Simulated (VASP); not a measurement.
# CdAu (P1) in VASP: single point with PBE

Aim: the single point of CdAu with PBE.

Everything below comes from runs of VASP 6.6.1. Logs are shortened: lines on timing, memory, paths and dates and some standing lists are left out, and cuts for length are marked.

### Step 1. The cell of the first run

The typed cell holds 4 atoms: a = 4.760 Å, b = 3.095 Å, c = 5.048 Å, α = 90.46°, β = 89.07°, γ = 90.13°.

### Step 2. Single point, PBE

Contents of INCAR:

```
ALGO = Normal
EDIFF = 1E-6
ENCUT = 400
GGA = PE
GGA_COMPAT = False
ISIF = 2
ISMEAR = -1
LASPH = True
LCHARG = True
LELF = True
LREAL = False
LVHAR = True
LWAVE = False
NBANDS = 31
NELM = 120
PREC = Accurate
SIGMA = 0.05
```

Contents of KPOINTS:

```
k-points
0
Gamma
  3 5 3
```

Contents of POSCAR:

```
CdAu
1.0
    4.7593380000     -0.0053080000      0.0393520000
   -0.0035140000      3.0950020000     -0.0127250000
    0.0401770000     -0.0196250000      5.0481720000
Cd Au
2 2
Direct
    0.2680341446     -0.0249771546      0.2980347116
    0.7454732080      0.0347803278      0.7268897965
    0.2049709896      0.5290956309      0.8143719595
    0.7567226793      0.4392756108      0.2353737613
```

Potentials or basis: VASP PAW PBE potentials, release 64 (Cd, Au).

The run is started by

```sh
$ cat potpaw_PBE.64/Cd/POTCAR potpaw_PBE.64/Au/POTCAR > POTCAR
$ mpirun -np 1 vasp_std > vasp.out
```

OUTCAR:

```text
EDIFF = 1E-6
   ENCUT = 400
   GGA = PE
   ISIF = 2
   ISMEAR = -1
   LASPH = True
   LREAL = False
   NELM = 120
   PREC = Accurate

 ion  position               nearest neighbor table
   1  0.268  0.975  0.298-   4 2.75   3 2.82   4 2.85   4 2.87   4 2.96   3 2.97   3 3.01   3 3.12
                             2 3.17   2 3.28   2 3.65
   2  0.745  0.035  0.727-   3 2.71   3 2.74   4 2.79   4 2.85   3 3.02   3 3.04   4 3.08   1 3.17
                             4 3.17   1 3.28   1 3.65
   3  0.205  0.529  0.814-   2 2.71   2 2.74   1 2.82   1 2.97   4 3.00   1 3.01   2 3.02   2 3.04
                             1 3.12   4 3.42
   4  0.757  0.439  0.235-   1 2.75   2 2.79   2 2.85   1 2.85   1 2.87   1 2.96   3 3.00   2 3.08
                             2 3.17   3 3.42

  LATTYP: Found a triclinic cell.
 ALAT       =     5.0483700215
 B/A-ratio  =     0.9427802688
 C/A-ratio  =     0.6130751393
 COS(alpha) =     0.0022845549
 COS(beta)  =     0.0080076625
 COS(gamma) =     0.0162302335

  Lattice vectors:

 A1 = (  -0.0401770000,   0.0196250000,  -5.0481720000)
 A2 = (  -4.7593380000,   0.0053080000,  -0.0393520000)
 A3 = (  -0.0035140000,   3.0950020000,  -0.0127250000)

Analysis of symmetry for initial positions (statically):
=====================================================================
 Subroutine PRICEL returns:
 Original cell was already a primitive cell.

 Routine SETGRP: Setting up the symmetry group for a
 triclinic supercell.

 Subroutine GETGRP returns: Found  1 space group operations
 (whereof  1 operations were pure point group operations)
 out of a pool of  2 trial point group operations.

The static configuration has the point symmetry C_1 .

Analysis of symmetry for dynamics (positions and initial velocities):
=====================================================================
 Subroutine PRICEL returns:
 Original cell was already a primitive cell.

 Routine SETGRP: Setting up the symmetry group for a
 triclinic supercell.

 Subroutine GETGRP returns: Found  1 space group operations
 (whereof  1 operations were pure point group operations)
 out of a pool of  2 trial point group operations.

The dynamic configuration has the point symmetry C_1 .

 Subroutine INISYM returns: Found  1 space group operations
 (whereof  1 operations are pure point group operations),
 and found     1 'primitive' translations

----------------------------------------------------------------------------------------

                                     Primitive cell

  volume of cell :      74.3542

  direct lattice vectors                    reciprocal lattice vectors
     4.759338000 -0.005308000  0.039352000     0.210127334  0.000231702 -0.001671444
    -0.003514000  3.095002000 -0.012725000     0.000349992  0.323107119  0.001253308
     0.040177000 -0.019625000  5.048172000    -0.001637123  0.000812655  0.198107696

  length of vectors
     4.759503646  3.095030154  5.048370021     0.210134109  0.323109739  0.198116127

  position of ions in fractional coordinates (direct lattice)
     0.268034145  0.975022845  0.298034712
     0.745473208  0.034780328  0.726889796
     0.204970990  0.529095631  0.814371960
     0.756722679  0.439275611  0.235373761

  ion indices of the primitive-cell ions
   primitive index   ion index
                 1           1
                 2           2
                 3           3
                 4           4

----------------------------------------------------------------------------------------

 KPOINTS: k-points

Automatic generation of k-mesh.
 Grid dimensions read from file:
 generate k-points for:    3    5    3

 Generating k-lattice:

  Cartesian coordinates                     Fractional coordinates (reciprocal lattice)
     0.070042445  0.000077234 -0.000557148     0.333333333  0.000000000 -0.000000000
     0.000069998  0.064621424  0.000250662    -0.000000000  0.200000000  0.000000000
    -0.000545708  0.000270885  0.066035899     0.000000000  0.000000000  0.333333333

  Length of vectors
     0.070044703  0.064621948  0.066038709

  Shift w.r.t. Gamma in fractional coordinates (k-lattice)
     0.000000000  0.000000000  0.000000000

 Subroutine IBZKPT returns following result:
 ===========================================

 Found     23 irreducible k-points:

 Following reciprocal coordinates:
            Coordinates               Weight
  0.000000  0.000000  0.000000      1.000000
  0.333333  0.000000 -0.000000      2.000000
 -0.000000  0.200000  0.000000      2.000000
  0.333333  0.200000  0.000000      2.000000
 -0.333333  0.200000  0.000000      2.000000
 -0.000000  0.400000  0.000000      2.000000
[... 15 lines left out ...]
  0.333333 -0.200000  0.333333      2.000000
 -0.333333 -0.200000  0.333333      2.000000
   k-points           NKPTS =     23   k-points in BZ     NKDIM =     23   number of bands    NBANDS=     31
   number of dos      NEDOS =    301   number of ions     NIONS =      4
   total plane-waves  NPLWV =  23040
   dimension x,y,z NGX =    32 NGY =   20 NGZ =   36
   dimension x,y,z NGXF=    64 NGYF=   40 NGZF=   72
   ions per type =               2   2
   NGX,Y,Z   is equivalent  to a cutoff of  11.18, 10.74, 11.86 a.u.
   NGXF,Y,Z  is equivalent  to a cutoff of  22.35, 21.49, 23.71 a.u.
 SYSTEM =  unknown system
   PREC   = accura    normal or accurate (medium, high low for compatibility)
   ISTART =      0    job   : 0-new  1-cont  2-samecut
   ICHARG =      2    charge: 1-file 2-atom 10-const
   ISPIN  =      1    spin polarized calculation?
   LNONCOLLINEAR =      F non collinear calculations
   LSORBIT =      F    spin-orbit coupling
   LASPH  =      T    aspherical Exc in radial PAW
   ENCUT  =  400.0 eV  29.40 Ry    5.42 a.u.   7.76  5.05  8.23*2*pi/ulx,y,z
   NELM   =    120;   NELMIN=  2; NELMDL= -5     # of ELM steps
   EDIFF  = 0.1E-05   stopping-criterion for ELM
   LREAL  =      F    real-space projection
   EDIFFG = 0.1E-04   stopping-criterion for IOM
   NSW    =      0    number of steps for IOM
   IBRION =     -1    ionic relax: 0-MD 1-quasi-New 2-CG
   NFREE  =      0    steps in history (QN), initial steepest desc. (CG)
   ISIF   =      2    stress and relaxation
   ISYM   =      2    0-nonsym 1-usesym 2-fastsym
   POTIM  = 0.5000    time-step for ionic-motion
   TEBEG  =    0.0;   TEEND  =   0.0 temperature during run
   PSTRESS=    0.0 pullay stress
   NELECT =      46.0000    total number of electrons
   NUPDOWN=      -1.0000    fix difference up-down
   EMIN   =  10.00;   EMAX   =-10.00  energy-range for DOS
   EFERMI =   0.00;   METHOD = LEGACY
   ISMEAR =    -1;   SIGMA  =   0.05  broadening in eV -4-tet -1-fermi 0-gaus
   EFERMI_NEDOS =   21; number of points for ismear=-14 and -15
   IALGO  =     38    algorithm
   IMIX   =      4    mixing-type and parameters
     AMIX     =   0.40;   BMIX     =  1.00
     AMIX_MAG =   1.60;   BMIX_MAG =  1.00
  volume/ion in A,a.u.               =      18.59       125.44
  Fermi-wavevector in a.u.,A,eV,Ry     =   1.394951  2.636075 26.475413  1.945888
  Thomas-Fermi vector in A             =   2.518450
   LORBIT       =      0    0 simple, 1 ext, 2 COOP (PROOUT), +10 PAW based schemes
   GGA     = PE    functional components
   LHFCALC =     F    Hartree Fock is set to
   AEXX    =    0.0000 exact exchange contribution
   IVDW    =     0    specifies the selected vdW correction
   LEPSILON=     F    determine dielectric tensor
   LRPA    =     F    only Hartree local field effects (RPA)
 non-spin polarized calculation
  energy-cutoff  :      400.00
  volume of cell :       74.35
 maximum number of plane-waves:      1364
   NGX = 15   NGY = 11   NGZ = 17

 number of electron      45.9999992 magnetization

 Free energy of the ion-electron system (eV)
  ---------------------------------------------------
  ext. energy  EPLUGINS =         0.00000000
  ---------------------------------------------------
  free energy    TOTEN  =        -8.22891718 eV

  energy without entropy =       -8.20946057  energy(sigma->0) =       -8.21918888

 E-fermi :   6.0464     XC(G=0): -12.0116

 val. band max:        5.9519230607   @ k =  -0.0000   0.2000   0.0000
 cond. band min:       6.0493677824   @ k =  -0.3333   0.4000   0.0000
 fundamental gap:      0.0974447217
 Fermi energy:         6.0464067236

 k-point     1 :       0.0000    0.0000    0.0000
  band No.  band energies     occupation
      1      -3.4593      2.00000
      2      -3.3869      2.00000
      3      -3.3642      2.00000
      4      -3.1966      2.00000
      5      -3.1840      2.00000
      6      -2.7121      2.00000
[... 23 lines left out ...]
     30      16.5693      0.00000
     31      18.3267      0.00000

 k-point     2 :       0.3333    0.0000   -0.0000
  band No.  band energies     occupation
      1      -3.2654      2.00000
      2      -3.2401      2.00000
      3      -3.1653      2.00000
      4      -2.9656      2.00000
      5      -2.8483      2.00000
      6      -2.5995      2.00000
[... 23 lines left out ...]
     30      17.9924      0.00000
     31      18.5996      0.00000

 k-point     3 :      -0.0000    0.2000    0.0000
  band No.  band energies     occupation
      1      -3.2396      2.00000
      2      -3.1614      2.00000
      3      -3.0879      2.00000
      4      -2.8754      2.00000
      5      -2.8080      2.00000
      6      -2.7681      2.00000
[... 23 lines left out ...]
     30      15.4512      0.00000
     31      16.4254      0.00000

 k-point     4 :       0.3333    0.2000    0.0000
  band No.  band energies     occupation
      1      -3.1246      2.00000
      2      -2.9902      2.00000
      3      -2.9146      2.00000
      4      -2.8571      2.00000
      5      -2.8250      2.00000
      6      -2.7767      2.00000
[... 601 lines left out ...]
     30      16.9232      0.00000
     31      17.7922      0.00000

 k-point    22 :       0.3333   -0.2000    0.3333
  band No.  band energies     occupation
      1      -3.0440      2.00000
      2      -2.9953      2.00000
      3      -2.9673      2.00000
      4      -2.9273      2.00000
      5      -2.8347      2.00000
      6      -2.7618      2.00000
[... 23 lines left out ...]
     30      14.5672      0.00000
     31      15.8536      0.00000

 k-point    23 :      -0.3333   -0.2000    0.3333
  band No.  band energies     occupation
      1      -3.0794      2.00000
      2      -3.0127      2.00000
      3      -2.9309      2.00000
      4      -2.9084      2.00000
      5      -2.8460      2.00000
      6      -2.7578      2.00000
[... 23 lines left out ...]
     30      14.6109      0.00000
     31      15.7665      0.00000

------------------------ aborting loop because EDIFF is reached ----------------------------------------

  FORCE on cell =-STRESS in cart. coord.  units (eV):
  Direction    XX          YY          ZZ          XY          YZ          ZX
  --------------------------------------------------------------------------------------
  -------------------------------------------------------------------------------------
  Total        4.3180177      3.2337618      2.6324294      0.3367201      0.2202300      0.1855867
  in kB       93.0442235     69.6807828     56.7233314      7.2556111      4.7454940      3.9990046
  external PRESSURE =      73.1494459 kB  Pullay stress =       0.0000000 kB

 VOLUME and BASIS-vectors are now :
 -----------------------------------------------------------------------------
  energy-cutoff  :      400.00
  volume of cell :       74.35
      direct lattice vectors                 reciprocal lattice vectors
     4.759338000 -0.005308000  0.039352000     0.210127334  0.000231702 -0.001671444
    -0.003514000  3.095002000 -0.012725000     0.000349992  0.323107119  0.001253308
     0.040177000 -0.019625000  5.048172000    -0.001637123  0.000812655  0.198107696

 POSITION                                       TOTAL-FORCE (eV/Angst)
 -----------------------------------------------------------------------------------
      1.28421      3.01043      1.50267        -0.209865     -0.057331      0.371119
      3.57704      0.08942      3.69836        -1.095627     -0.365995     -0.000886
      1.00639      1.62048      4.11242         1.133710     -0.124280     -0.154711
      3.60941      1.35092      1.21240         0.171781      0.547606     -0.215522
 -----------------------------------------------------------------------------------
    total drift:                               -0.000344      0.000254     -0.000643

  FREE ENERGIE OF THE ION-ELECTRON SYSTEM (eV)
  ---------------------------------------------------
  free  energy   TOTEN  =        -8.2289171801 eV

  energy  without entropy=       -8.2094605700  energy(sigma->0) =       -8.21918888
```

Run time: 21 s. Hardware: 1 thread of Intel Xeon (Emerald Rapids), shared host; peak memory 0.17 GiB.

Results:

| Property | Result |
| --- | --- |
| Free energy | -8.2289 eV |
| Pressure | 7.3 GPa |
| Largest force | 1.155 eV/Å |
| Band gap on the k mesh | zero (bands 23 and 24 overlap by 2.97 eV) |

Forces on the atoms (eV/Å):
```
Cd  -0.210 -0.057  0.371
Cd  -1.096 -0.366 -0.001
Au   1.134 -0.124 -0.155
Au   0.172  0.548 -0.216
```

Stress tensor (GPa, compression positive):
```
9.30 0.73 0.40
0.73 6.97 0.47
0.40 0.47 5.67
```

Caveat: the k points lie up to 0.44 Å⁻¹ apart, too coarse for converged energies and pressures of a metal; spin-orbit coupling is left out, which moves the levels of the heavy elements; forces of over 1 eV/Å act on the atoms, so gaps and moduli don't describe the material at rest.

The gap in the log of VASP goes by the Fermi energy; the results here count the filled bands.